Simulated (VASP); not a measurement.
VASP ran on this input.

POSCAR:
```
Ga
1
    2.2315370000    -3.8255830000     0.0000000000
    2.2315370000     3.8255830000     0.0000000000
    0.0000000000     0.0000000000     4.5873880000
Ga
4
Direct
  0.6557000000   0.3443000000   0.4154000000
  0.3443000000   0.6557000000   0.5846000000
  0.8443000000   0.1557000000   0.9154000000
  0.1557000000   0.8443000000   0.0846000000
```

**INCAR**
```
ALGO = Normal
EDIFF = 1E-6
ENCUT = 300
GGA = PE
GGA_COMPAT = .FALSE.
ISIF = 2
ISMEAR = -1
LASPH = .TRUE.
LCHARG = .FALSE.
LMAXMIX = 4
LNONCOLLINEAR = .TRUE.
LORBIT = 11
LREAL = .FALSE.
LSORBIT = .TRUE.
LWAVE = .FALSE.
MAGMOM = 0.0 0.0 0.0 0.0 0.0 0.0 0.0 0.0 0.0 0.0 0.0 0.0
NELM = 100
PREC = Accurate
SIGMA = 0.136
SYSTEM = Ga
```

File KPOINTS:
```
kpoints
0
G
 6 6 5
```

POTCAR, in this order: Ga_d (PBE.64 set). Program: vasp_ncl.

**Question.** Translate this PBE+SOC calculation to Quantum ESPRESSO's pw.x.

**Answer.** One equivalent input (not run):
```
&CONTROL
  calculation = 'scf'
  pseudo_dir = './pseudo'
  outdir = './out'
  tprnfor = .true.
  tstress = .true.
/
&SYSTEM
  ibrav = 0
  nat = 4
  ntyp = 1
  ecutwfc = 80
  occupations = 'smearing'
  smearing = 'fermi-dirac'
  degauss = 0.009996
  input_dft = 'pbe'
  noncolin = .true.
  lspinorb = .true.
/
&ELECTRONS
  conv_thr = 7.3e-08
  electron_maxstep = 100
/
ATOMIC_SPECIES
  Ga 69.723 Ga.upf
CELL_PARAMETERS angstrom
     2.2315370   -3.8255830    0.0000000
     2.2315370    3.8255830    0.0000000
     0.0000000    0.0000000    4.5873880
ATOMIC_POSITIONS crystal
  Ga   0.6557000  0.3443000  0.4154000
  Ga   0.3443000  0.6557000  0.5846000
  Ga   0.8443000  0.1557000  0.9154000
  Ga   0.1557000  0.8443000  0.0846000
K_POINTS automatic
  6 6 5 0 0 0
```
The two are equivalent in intent, not identical: the potentials are each code's own (VASP's PAW set, PseudoDojo norm-conserving files, fully relativistic, in pw.x), so ENCUT and ecutwfc are chosen apart and not converted; conv_thr bounds pw.x's estimated SCF error, while EDIFF bounds the energy change between steps.

The structure comes from a computed database's Ga entry; how it stands against other phases isn't given here. The cell was not relaxed at this level. The run is one of a series of settings (GGA_COMPAT = .FALSE., LNONCOLLINEAR = .TRUE., LSORBIT = .TRUE., MAGMOM = 0.0 0.0 0.0 0.0 0.0 0.0 0.0 0.0 0.0 0.0 0.0 0.0, program vasp_ncl against the base run), some of them coarse on purpose.
